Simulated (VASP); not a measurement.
# AgPt3 (Pm-3m) in VASP: a series of runs

Runs on AgPt3. Level: PBEsol. Tasks: single point.

Everything below comes from runs of VASP 6.6.1. Logs are shortened: lines on timing, memory, paths and dates and some standing lists are left out, and cuts for length are marked.

## (1) The cell of the first run

Symmetry: Pm-3m, No. 221, cubic system. Conventional cell: a = 3.943 Å, b = 3.943 Å, c = 3.943 Å, α = 90.00°, β = 90.00°, γ = 90.00°. Ag (site symmetry m-3m) has 12 Pt at 2.79 Å within 3.7 Å. Pt (site symmetry 4/mmm) has 4 Ag at 2.79 Å and 8 Pt at 2.79 Å within 3.7 Å.

## (2) Single point, PBEsol

INCAR

```
SYSTEM = AgPt3
PREC     = Accurate       ! precision mode
ENCUT    = 500            ! plane-wave cutoff, eV
EDIFF    = 1E-6           ! SCF threshold, eV
ISMEAR   = 0              ! smearing method
SIGMA    = 0.05           ! smearing width, eV
LREAL    = .FALSE.        ! projectors in reciprocal space
LASPH    = .TRUE.         ! aspherical terms in the spheres
NELM     = 120            ! most SCF steps
ALGO     = Normal         ! electronic algorithm
ISIF     = 2              ! what is computed and relaxed
LWAVE    = .FALSE.        ! write WAVECAR
LCHARG   = .FALSE.        ! write CHGCAR
GGA      = PS             ! functional
NBANDS   = 28             ! bands
GGA_COMPAT= .FALSE.
```

KPOINTS

```
regular mesh
0
G
  5 5 5
  0 0 0
```

POSCAR

```
AgPt3
1.0
    3.9433131884      0.0000000000      0.0000000000
    0.0000000000      3.9433131884      0.0000000000
    0.0000000000      0.0000000000      3.9433131884
Ag Pt
1 3
Direct
    0.0000000000      0.0000000000      0.0000000000
    0.0000000000      0.5000000000      0.5000000000
    0.5000000000      0.0000000000      0.5000000000
    0.5000000000      0.5000000000      0.0000000000
```

Potentials or basis: VASP PAW PBE potentials, release 64 (Ag, Pt).

On the command line:

```console
> cat potpaw_PBE.64/Ag/POTCAR potpaw_PBE.64/Pt/POTCAR > POTCAR
> mpirun -np 1 vasp_std > vasp.out
```

OUTCAR:

```text
SYSTEM = AgPt3
   PREC = Accurate
   ENCUT = 500
   EDIFF = 1E-6
   ISMEAR = 0
   LREAL = .FALSE.
   LASPH = .TRUE.
   NELM = 120
   ISIF = 2
   GGA = PS

 ion  position               nearest neighbor table
   1  0.000  0.000  0.000-   2 2.79   3 2.79   4 2.79   2 2.79   3 2.79   2 2.79   4 2.79   2 2.79
                             3 2.79   4 2.79   3 2.79   4 2.79
   2  0.000  0.500  0.500-   1 2.79   3 2.79   4 2.79   1 2.79   4 2.79   1 2.79   3 2.79   1 2.79
                             3 2.79   4 2.79   4 2.79   3 2.79
   3  0.500  0.000  0.500-   1 2.79   2 2.79   4 2.79   1 2.79   4 2.79   2 2.79   4 2.79   4 2.79
                             1 2.79   2 2.79   1 2.79   2 2.79
   4  0.500  0.500  0.000-   1 2.79   2 2.79   3 2.79   2 2.79   3 2.79   1 2.79   3 2.79   3 2.79
                             1 2.79   2 2.79   2 2.79   1 2.79

  LATTYP: Found a simple cubic cell.
 ALAT       =     3.9433131884

  Lattice vectors:

 A1 = (   3.9433131884,   0.0000000000,   0.0000000000)
 A2 = (   0.0000000000,   3.9433131884,   0.0000000000)
 A3 = (   0.0000000000,   0.0000000000,   3.9433131884)

Analysis of symmetry for initial positions (statically):
=====================================================================
 Subroutine PRICEL returns:
 Original cell was already a primitive cell.

 Routine SETGRP: Setting up the symmetry group for a
 simple cubic supercell.

 Subroutine GETGRP returns: Found 48 space group operations
 (whereof 48 operations were pure point group operations)
 out of a pool of 48 trial point group operations.

The static configuration has the point symmetry O_h .

Analysis of symmetry for dynamics (positions and initial velocities):
=====================================================================
 Subroutine PRICEL returns:
 Original cell was already a primitive cell.

 Routine SETGRP: Setting up the symmetry group for a
 simple cubic supercell.

 Subroutine GETGRP returns: Found 48 space group operations
 (whereof 48 operations were pure point group operations)
 out of a pool of 48 trial point group operations.

The dynamic configuration has the point symmetry O_h .

 Subroutine INISYM returns: Found 48 space group operations
 (whereof 48 operations are pure point group operations),
 and found     1 'primitive' translations

----------------------------------------------------------------------------------------

                                     Primitive cell

  volume of cell :      61.3174

  direct lattice vectors                    reciprocal lattice vectors
     3.943313188  0.000000000  0.000000000     0.253593857  0.000000000  0.000000000
     0.000000000  3.943313188  0.000000000     0.000000000  0.253593857  0.000000000
     0.000000000  0.000000000  3.943313188     0.000000000  0.000000000  0.253593857

  length of vectors
     3.943313188  3.943313188  3.943313188     0.253593857  0.253593857  0.253593857

  position of ions in fractional coordinates (direct lattice)
     0.000000000  0.000000000  0.000000000
     0.000000000  0.500000000  0.500000000
     0.500000000  0.000000000  0.500000000
     0.500000000  0.500000000  0.000000000

  ion indices of the primitive-cell ions
   primitive index   ion index
                 1           1
                 2           2
                 3           3
                 4           4

----------------------------------------------------------------------------------------

 KPOINTS: regular mesh

Automatic generation of k-mesh.
 Grid dimensions read from file:
 generate k-points for:    5    5    5

 Generating k-lattice:

  Cartesian coordinates                     Fractional coordinates (reciprocal lattice)
     0.050718771  0.000000000  0.000000000     0.200000000  0.000000000  0.000000000
     0.000000000  0.050718771  0.000000000     0.000000000  0.200000000  0.000000000
     0.000000000  0.000000000  0.050718771     0.000000000  0.000000000  0.200000000

  Length of vectors
     0.050718771  0.050718771  0.050718771

  Shift w.r.t. Gamma in fractional coordinates (k-lattice)
     0.000000000  0.000000000  0.000000000

 Subroutine IBZKPT returns following result:
 ===========================================

 Found     10 irreducible k-points:

 Following reciprocal coordinates:
            Coordinates               Weight
  0.000000  0.000000  0.000000      1.000000
  0.200000  0.000000  0.000000      6.000000
  0.400000  0.000000  0.000000      6.000000
  0.200000  0.200000  0.000000     12.000000
  0.400000  0.200000  0.000000     24.000000
  0.400000  0.400000  0.000000     12.000000
  0.200000  0.200000  0.200000      8.000000
  0.400000  0.200000  0.200000     24.000000
  0.400000  0.400000  0.200000     24.000000
  0.400000  0.400000  0.400000      8.000000
   k-points           NKPTS =     10   k-points in BZ     NKDIM =     10   number of bands    NBANDS=     28
   number of dos      NEDOS =    301   number of ions     NIONS =      4
   total plane-waves  NPLWV =  27000
   dimension x,y,z NGX =    30 NGY =   30 NGZ =   30
   dimension x,y,z NGXF=    60 NGYF=   60 NGZF=   60
   ions per type =               1   3
   NGX,Y,Z   is equivalent  to a cutoff of  12.65, 12.65, 12.65 a.u.
   NGXF,Y,Z  is equivalent  to a cutoff of  25.30, 25.30, 25.30 a.u.
 SYSTEM =  AgPt3
   PREC   = accura    normal or accurate (medium, high low for compatibility)
   ISTART =      0    job   : 0-new  1-cont  2-samecut
   ICHARG =      2    charge: 1-file 2-atom 10-const
   ISPIN  =      1    spin polarized calculation?
   LNONCOLLINEAR =      F non collinear calculations
   LSORBIT =      F    spin-orbit coupling
   LASPH  =      T    aspherical Exc in radial PAW
   ENCUT  =  500.0 eV  36.75 Ry    6.06 a.u.   7.19  7.19  7.19*2*pi/ulx,y,z
   NELM   =    120;   NELMIN=  2; NELMDL= -5     # of ELM steps
   EDIFF  = 0.1E-05   stopping-criterion for ELM
   LREAL  =      F    real-space projection
   EDIFFG = 0.1E-04   stopping-criterion for IOM
   NSW    =      0    number of steps for IOM
   IBRION =     -1    ionic relax: 0-MD 1-quasi-New 2-CG
   NFREE  =      0    steps in history (QN), initial steepest desc. (CG)
   ISIF   =      2    stress and relaxation
   ISYM   =      2    0-nonsym 1-usesym 2-fastsym
   POTIM  = 0.5000    time-step for ionic-motion
   TEBEG  =    0.0;   TEEND  =   0.0 temperature during run
   PSTRESS=    0.0 pullay stress
   NELECT =      41.0000    total number of electrons
   NUPDOWN=      -1.0000    fix difference up-down
   EMIN   =  10.00;   EMAX   =-10.00  energy-range for DOS
   EFERMI =   0.00;   METHOD = LEGACY
   ISMEAR =     0;   SIGMA  =   0.05  broadening in eV -4-tet -1-fermi 0-gaus
   EFERMI_NEDOS =   21; number of points for ismear=-14 and -15
   IALGO  =     38    algorithm
   IMIX   =      4    mixing-type and parameters
     AMIX     =   0.40;   BMIX     =  1.00
     AMIX_MAG =   1.60;   BMIX_MAG =  1.00
  volume/ion in A,a.u.               =      15.33       103.45
  Fermi-wavevector in a.u.,A,eV,Ry     =   1.431555  2.705248 27.883114  2.049351
  Thomas-Fermi vector in A             =   2.551279
   LORBIT       =      0    0 simple, 1 ext, 2 COOP (PROOUT), +10 PAW based schemes
   GGA     = PS    functional components
   LHFCALC =     F    Hartree Fock is set to
   AEXX    =    0.0000 exact exchange contribution
   IVDW    =     0    specifies the selected vdW correction
   LEPSILON=     F    determine dielectric tensor
   LRPA    =     F    only Hartree local field effects (RPA)
 non-spin polarized calculation
 Gauss-broadening in eV      SIGMA  =   0.05
  energy-cutoff  :      500.00
  volume of cell :       61.32
 maximum number of plane-waves:      1562
 NGX is ok and might be reduce to    30
   NGX = 15   NGY = 15   NGZ = 15

 number of electron      41.0000017 magnetization

 Free energy of the ion-electron system (eV)
  ---------------------------------------------------
  ext. energy  EPLUGINS =         0.00000000
  ---------------------------------------------------
  free energy    TOTEN  =       -23.97769975 eV

  energy without entropy =      -23.96547389  energy(sigma->0) =      -23.97158682

 E-fermi :  10.2353     XC(G=0): -13.4115

 val. band max:       10.2279123410   @ k =   0.4000   0.2000   0.0000
 cond. band min:      10.2571267731   @ k =   0.4000   0.2000   0.0000
 fundamental gap:      0.0292144322
 Fermi energy:        10.2352546399

 k-point     1 :       0.0000    0.0000    0.0000
  band No.  band energies     occupation
      1       0.7375      2.00000
      2       3.5273      2.00000
      3       3.5273      2.00000
      4       3.6723      2.00000
      5       3.9342      2.00000
      6       3.9342      2.00000
[... 20 lines left out ...]
     27      20.1131      0.00000
     28      21.5244      0.00000

 k-point     2 :       0.2000    0.0000    0.0000
  band No.  band energies     occupation
      1       1.2401      2.00000
      2       3.7265      2.00000
      3       3.8523      2.00000
      4       3.9999      2.00000
      5       4.1261      2.00000
      6       4.2278      2.00000
[... 20 lines left out ...]
     27      21.1883      0.00000
     28      21.1883      0.00000

 k-point     3 :       0.4000    0.0000    0.0000
  band No.  band energies     occupation
      1       2.5535      2.00000
      2       3.8389      2.00000
      3       4.5148      2.00000
      4       4.6411      2.00000
      5       4.7563      2.00000
      6       5.0610      2.00000
[... 20 lines left out ...]
     27      19.4897      0.00000
     28      19.4897      0.00000

 k-point     4 :       0.2000    0.2000    0.0000
  band No.  band energies     occupation
      1       1.7080      2.00000
      2       4.0248      2.00000
      3       4.0376      2.00000
      4       4.2331      2.00000
      5       4.3758      2.00000
      6       4.4162      2.00000
[... 144 lines left out ...]
     27      20.7692      0.00000
     28      23.0350      0.00000

 k-point     9 :       0.4000    0.4000    0.2000
  band No.  band energies     occupation
      1       3.5307      2.00000
      2       4.0549      2.00000
      3       4.1494      2.00000
      4       4.6412      2.00000
      5       5.5061      2.00000
      6       5.8041      2.00000
[... 20 lines left out ...]
     27      18.5955      0.00000
     28      20.6052      0.00000

 k-point    10 :       0.4000    0.4000    0.4000
  band No.  band energies     occupation
      1       3.3023      2.00000
      2       3.5419      2.00000
      3       3.5419      2.00000
      4       4.0781      2.00000
      5       5.8176      2.00000
      6       5.8176      2.00000
[... 20 lines left out ...]
     27      16.7484      0.00000
     28      18.2823      0.00000

------------------------ aborting loop because EDIFF is reached ----------------------------------------

  FORCE on cell =-STRESS in cart. coord.  units (eV):
  Direction    XX          YY          ZZ          XY          YZ          ZX
  --------------------------------------------------------------------------------------
  -------------------------------------------------------------------------------------
  Total       -0.1229952     -0.1229952     -0.1229952     -0.0000000      0.0000000     -0.0000000
  in kB       -3.2137707     -3.2137707     -3.2137707     -0.0000000      0.0000000     -0.0000000
  external PRESSURE =      -3.2137707 kB  Pullay stress =       0.0000000 kB

 VOLUME and BASIS-vectors are now :
 -----------------------------------------------------------------------------
  energy-cutoff  :      500.00
  volume of cell :       61.32
      direct lattice vectors                 reciprocal lattice vectors
     3.943313188  0.000000000  0.000000000     0.253593857  0.000000000  0.000000000
     0.000000000  3.943313188  0.000000000     0.000000000  0.253593857  0.000000000
     0.000000000  0.000000000  3.943313188     0.000000000  0.000000000  0.253593857

 POSITION                                       TOTAL-FORCE (eV/Angst)
 -----------------------------------------------------------------------------------
      0.00000      0.00000      0.00000         0.000000      0.000000      0.000000
      0.00000      1.97166      1.97166         0.000000      0.000000      0.000000
      1.97166      0.00000      1.97166         0.000000      0.000000      0.000000
      1.97166      1.97166      0.00000         0.000000      0.000000      0.000000
 -----------------------------------------------------------------------------------
    total drift:                                0.000000      0.000000     -0.000000

  FREE ENERGIE OF THE ION-ELECTRON SYSTEM (eV)
  ---------------------------------------------------
  free  energy   TOTEN  =       -23.9776997538 eV

  energy  without entropy=      -23.9654738947  energy(sigma->0) =      -23.97158682
```

Wall time 20 s (1 thread of Intel Xeon 8259CL, shared host); peak memory 0.17 GiB.

Results:

| Quantity | Value |
| --- | --- |
| Free energy | -23.9777 eV |
| Pressure | -0.3 GPa |
| Band gap on the k mesh | zero (an odd number of electrons rules out a gap without spin polarisation) |

Caveat: the PAW data sets were made with another functional, which shifts forces and pressure a little; spin-orbit coupling is left out, which moves the levels of the heavy elements.

(Continued in part 2 of 2.)

The gap in the log of VASP goes by the Fermi energy; the results here count the filled bands.